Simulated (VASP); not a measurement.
Crystal: Ga2SnSe.

```
CELL_PARAMETERS angstrom
-3.04661 3.08878 6.38855
2.98498 -3.00074 6.31447
3.09602 3.05015 -6.34497
ATOMIC_POSITIONS crystal
Ga 0.12673 0.12468 0.51340
Ga 0.61175 0.63234 0.49433
Ga 0.87347 0.38121 0.99558
Ga 0.36558 0.86890 0.98095
Sn 0.02190 0.99934 0.01647
Sn 0.74870 0.25718 0.50024
Se 0.50147 0.49100 0.99313
Se 0.25473 0.75706 0.49694
```

The cell was built by a generator and needn't be a form met in nature.

* Program: VASP 6.6.1
* Task: relaxation of cell and atoms
* Functional: PBE
* Potentials or basis: VASP PAW PBE potentials, release 64 (Ga_d, Sn_d, Se)
* Cutoff: 520 eV
* k mesh: 5 × 5 × 5
* Occupations: gaussian, width 0.15 eV
* Spin: no spin polarisation

At the start: pressure -1.6 GPa; volume 29.63 Å³/atom.

**Question.** Where does the relaxation end?

**Answer.** Over 36 steps the energy falls by 30.4 meV/atom and the volume is 28.21 Å³/atom (-4.8 %); space group C2 (No. 5, to 0.05 Å).

The path:
```csv
step,energy change (eV),largest force (eV/Å),pressure (GPa),volume (Å³)
1,0.0000,1.0652,-1.59,237.07
2,-0.1896,0.3352,-0.22,227.08
3,-0.1981,0.2509,0.31,224.37
4,-0.1982,0.2753,0.16,224.67
5,-0.2241,0.1549,0.23,224.78
6,-0.2311,0.1771,0.25,224.85
7,-0.2375,0.0860,-0.06,226.65
8,-0.2378,0.0793,-0.11,227.14
9,-0.2399,0.0391,-0.20,226.80
10,-0.2403,0.0442,-0.07,226.68
11,-0.2407,0.0751,-0.41,226.42
12,-0.2408,0.0749,0.11,226.06
13,-0.2408,0.0812,-0.09,226.25
14,-0.2408,0.0693,0.06,226.15
15,-0.2408,0.0837,-0.12,226.20
16,-0.2408,0.0729,0.05,226.16
17,-0.2408,0.0794,0.00,226.18
18,-0.2408,0.0755,-0.03,226.18
19,-0.2408,0.0736,-0.01,226.17
20,-0.2409,0.0630,-0.02,226.17
21,-0.2413,0.0491,-0.02,226.16
22,-0.2417,0.0414,0.00,226.14
23,-0.2416,0.0910,-0.04,226.11
24,-0.2418,0.0536,-0.03,226.13
25,-0.2418,0.0735,-0.01,226.12
26,-0.2418,0.0556,-0.02,226.13
27,-0.2421,0.0470,0.00,226.08
28,-0.2423,0.0482,0.01,226.03
29,-0.2426,0.0551,-0.01,225.94
30,-0.2428,0.0650,-0.25,225.77
31,-0.2428,0.0595,0.17,225.65
32,-0.2428,0.0630,0.00,225.72
33,-0.2428,0.0607,0.01,225.70
34,-0.2428,0.0518,0.08,225.70
35,-0.2429,0.0382,0.07,225.70
36,-0.2431,0.0292,0.05,225.71
```

Final structure:
```
Ga Sn Se
1.0
    -3.03482    3.03688    6.13379
     3.03147   -3.03143    6.13153
     3.03388    3.03111   -6.13200
Ga Sn Se
4 2 2
Direct
  0.12927 0.12925 0.50742
  0.62136 0.63050 0.49637
  0.87602 0.37769 0.00081
  0.37519 0.86824 0.99027
  0.00425 0.00226 0.00415
  0.74656 0.25194 0.49541
  0.50219 0.50079 0.99962
  0.24951 0.75102 0.49699
```

Time and hardware: the PBE cell relaxation behind this (8 atoms in its input) took 30 min of wall time on 8 MPI ranks of Intel Xeon Platinum 8559C (Emerald Rapids). Launch command: `mpirun -np 8 vasp_std > vasp.out`. The host was shared with other jobs, which can slow a run.
